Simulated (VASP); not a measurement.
# TeAs (Fm-3m) in VASP: notebook, part 3 of 3

VASP 6.6.1. Earlier steps stand in the parts before.

## 5. Relaxation of cell and atoms, r2SCAN, target pressure 30 GPa, at which the enthalpy is minimised

POSCAR

```
TeAs
1.0
    0.0000000000      2.9700000000      2.9700000000
    2.9700000000      0.0000000000      2.9700000000
    2.9700000000      2.9700000000      0.0000000000
Te As
1 1
Direct
    0.0000000000      0.0000000000      0.0000000000
    0.5000000000      0.5000000000      0.5000000000
```

INCAR.step1

```
PREC = Accurate
ENCUT = 550
ISMEAR = 1
SIGMA = 0.05
LREAL = False
LASPH = True
NELM = 120
GGA = PE
ALGO = Normal
EDIFF = 1E-5
LWAVE = True
LCHARG = False
GGA_COMPAT = False
IBRION = 2
ISIF = 3
EDIFFG = -0.005
NELMIN = 4
NSW = 100
```

INCAR.step2

```
PREC = Accurate
ENCUT = 550
EDIFF = 1E-7
ISMEAR = 1
SIGMA = 0.05
LREAL = False
LASPH = True
NELM = 120
ALGO = Normal
ISIF = 3
LWAVE = False
LCHARG = False
METAGGA = R2SCAN
LMIXTAU = True
IBRION = 2
NSW = 80
EDIFFG = -0.03
PSTRESS = 300.0
ISTART = 1
GGA_COMPAT = False
NELMIN = 4
```

KPOINTS

```
Automatic mesh
0
Gamma
  6 6 6
```

Potentials or basis: VASP PAW PBE potentials, release 64 (Te, As).

On the command line:

```bash
> cat potpaw_PBE.64/Te/POTCAR potpaw_PBE.64/As/POTCAR > POTCAR
> cp INCAR.step1 INCAR
> mpirun -np 1 vasp_std > vasp.out
> cp INCAR.step2 INCAR
> mpirun -np 1 vasp_std > vasp.out
```

OUTCAR:

```text
PREC = Accurate
   ENCUT = 550
   EDIFF = 1E-7
   ISMEAR = 1
   LREAL = False
   LASPH = True
   NELM = 120
   ISIF = 3
   METAGGA = R2SCAN
   IBRION = 2
   NSW = 80
   EDIFFG = -0.03
   PSTRESS = 300.0
   ISTART = 1
   NELMIN = 4

 ion  position               nearest neighbor table
   1  0.000  0.000  0.000-   2 2.97   2 2.97   2 2.97   2 2.97   2 2.97   2 2.97
   2  0.500  0.500  0.500-   1 2.97   1 2.97   1 2.97   1 2.97   1 2.97   1 2.97

  LATTYP: Found a face centered cubic cell.
 ALAT       =     5.9400000000

  Lattice vectors:

 A1 = (   0.0000000000,   2.9700000000,   2.9700000000)
 A2 = (   2.9700000000,   0.0000000000,   2.9700000000)
 A3 = (   2.9700000000,   2.9700000000,   0.0000000000)

Analysis of symmetry for initial positions (statically):
=====================================================================
 Subroutine PRICEL returns:
 Original cell was already a primitive cell.

 Routine SETGRP: Setting up the symmetry group for a
 face centered cubic supercell.

 Subroutine GETGRP returns: Found 48 space group operations
 (whereof 48 operations were pure point group operations)
 out of a pool of 48 trial point group operations.

The static configuration has the point symmetry O_h .

Analysis of symmetry for dynamics (positions and initial velocities):
[... 136 lines left out ...]
  energy-cutoff  :      550.00
  volume of cell :       52.40
 maximum number of plane-waves:      1572
   NGX = 17   NGY = 17   NGZ = 17

--------------------------------------- Ionic step        1  -------------------------------------------

 number of electron      11.0000000 magnetization

 Free energy of the ion-electron system (eV)
  ---------------------------------------------------
  ext. energy  EPLUGINS =         0.00000000
  ---------------------------------------------------
  free energy    TOTEN  =       -39.85481306 eV

  energy without entropy =      -39.85448472  energy(sigma->0) =      -39.85470361

 E-fermi :   6.3741     XC(G=0): -10.2429

 val. band max:        6.0355020205   @ k =  -0.1667   0.1667   0.0000
 cond. band min:       6.4037788316   @ k =  -0.3333   0.1667   0.0000
 fundamental gap:      0.3682768111
 Fermi energy:         6.3741487901

 k-point     1 :       0.0000    0.0000    0.0000
  band No.  band energies     occupation
      1      -8.5785      2.00000
      2      -0.8961      2.00000
      3       3.4594      2.00000
      4       3.4594      2.00000
      5       3.4594      2.00000
      6       8.6837      0.00000
      7       8.6837      0.00000
      8       8.6837      0.00000
      9      11.6319      0.00000
[... 329 lines left out ...]
--------------------------------------- Ionic step        5  -------------------------------------------

 number of electron      11.0000000 magnetization

 Free energy of the ion-electron system (eV)
  ---------------------------------------------------
  ext. energy  EPLUGINS =         0.00000000
  ---------------------------------------------------
  free energy    TOTEN  =       -39.04641614 eV

  energy without entropy =      -39.04639237  energy(sigma->0) =      -39.04640821

 E-fermi :  10.6761     XC(G=0): -11.5084

 val. band max:       10.0434632139   @ k =   0.5000   0.0000   0.0000
 cond. band min:      10.7067709088   @ k =   0.5000   0.1667   0.0000
 fundamental gap:      0.6633076949
 Fermi energy:        10.6760607519

 k-point     1 :       0.0000    0.0000    0.0000
  band No.  band energies     occupation
      1      -7.4158      2.00000
      2       4.6936      2.00000
      3       6.4468      2.00000
      4       6.4468      2.00000
      5       6.4468      2.00000
      6      13.1996      0.00000
      7      13.1996      0.00000
      8      13.1996      0.00000
      9      14.6621      0.00000
[... 211 lines left out ...]
  energy  without entropy=      -39.0463923666  energy(sigma->0) =      -39.04640821

  enthalpy is  TOTEN    =       -31.5602059534 eV   P V=        7.4862101835

 reached required accuracy - stopping structural energy minimisation
```

Run time: 96 s. Hardware: 1 thread of Intel Xeon 6975P-C (Granite Rapids), shared host; peak memory 0.2 GiB.

What came out:

```yaml
Free_energy: -39.0464 eV
Relaxed_volume: 19.99 Å³/atom
Relaxed_cell: a = 3.838 Å, b = 3.838 Å, c = 3.838 Å, α = 60.00°, β = 60.00°, γ = 60.00°
Space_group_after_relaxing_to_0.1_Å: Fm-3m (No. 225)
Energy_change_on_relaxing_the_run_minimises_the_enthalpy: +404.2 meV/atom
Ionic_steps: 5
Pressure_after_relaxing: 30.1 GPa
Band_gap_on_the_k_mesh: zero (an odd number of electrons rules out a gap without spin polarisation)
```

Step by step:
| step | energy change (eV) | largest force (eV/Å) | pressure (GPa) | volume (Å³) |
| --- | --- | --- | --- | --- |
| 1 | 0.0000 | 0.0000 | -1.97 | 52.40 |
| 2 | 15.5886 | 0.0000 | 368.95 | 21.91 |
| 3 | 0.5271 | 0.0000 | 22.49 | 41.70 |
| 4 | 0.6753 | 0.0000 | 26.57 | 40.73 |
| 5 | 0.8084 | 0.0000 | 30.07 | 39.98 |

Final structure:
```cif
data_structure
_symmetry_space_group_name_H-M 'P 1'
_symmetry_Int_Tables_number 1
_cell_length_a 3.8382
_cell_length_b 3.8382
_cell_length_c 3.8382
_cell_angle_alpha 60.000
_cell_angle_beta 60.000
_cell_angle_gamma 60.000
_cell_volume 39.98
loop_
_atom_site_label
_atom_site_type_symbol
_atom_site_fract_x
_atom_site_fract_y
_atom_site_fract_z
_atom_site_occupancy
Te1 Te 0.00000 0.00000 0.00000 1
As1 As 0.50000 0.50000 0.50000 1
```

Levels at points of the mesh, in eV from the Fermi level:
```tsv
k point	band 1	band 2	band 3	band 4	band 5	band 6	band 7	band 8	band 9
(0.00, 0.00, 0.00)	-18.09	-5.98	-4.23	-4.23	-4.23	2.52	2.52	2.52	3.99
(0.50, 0.00, 0.00)	-14.54	-14.18	-3.04	-3.04	-2.71	-2.71	-1.52	-0.63	9.40
(0.50, 0.50, 0.00)	-14.51	-10.56	-9.74	-6.91	-6.91	0.48	5.36	5.36	8.18
```

Caveat: the cell is relaxed towards a set pressure, so the run minimises the enthalpy, not the energy; the volume moved by over 15 % at a fixed basis, so the end points are rough; the PAW data sets were made with another functional, which shifts forces and pressure a little; spin-orbit coupling is left out, which moves the levels of the heavy elements.

## 6. The runs side by side

```csv
cell,gap on the mesh (eV),pressure (GPa)
relaxed,none,0.0
relaxed to 10 GPa,none,9.9
relaxed to 20 GPa,none,20.1
relaxed to 30 GPa,none,30.1
```

Alike in all rows: task relaxation of cell and atoms; level r2SCAN; potentials or basis VASP PAW PBE potentials, release 64 (Te, As); no spin polarisation; k mesh 6 × 6 × 6; cutoff (eV) 550; smearing methfessel-paxton 0.05 eV.

Caveats: the PAW data sets were made with another functional, which shifts forces and pressure a little; spin-orbit coupling is left out, which moves the levels of the heavy elements; the cell is relaxed towards a set pressure, so the run minimises the enthalpy, not the energy (at least some runs); the volume moved by over 15 % at a fixed basis, so the end points are rough (at least some runs).

Total energies depend on the potentials used, so only differences within one code and one set of settings carry meaning.
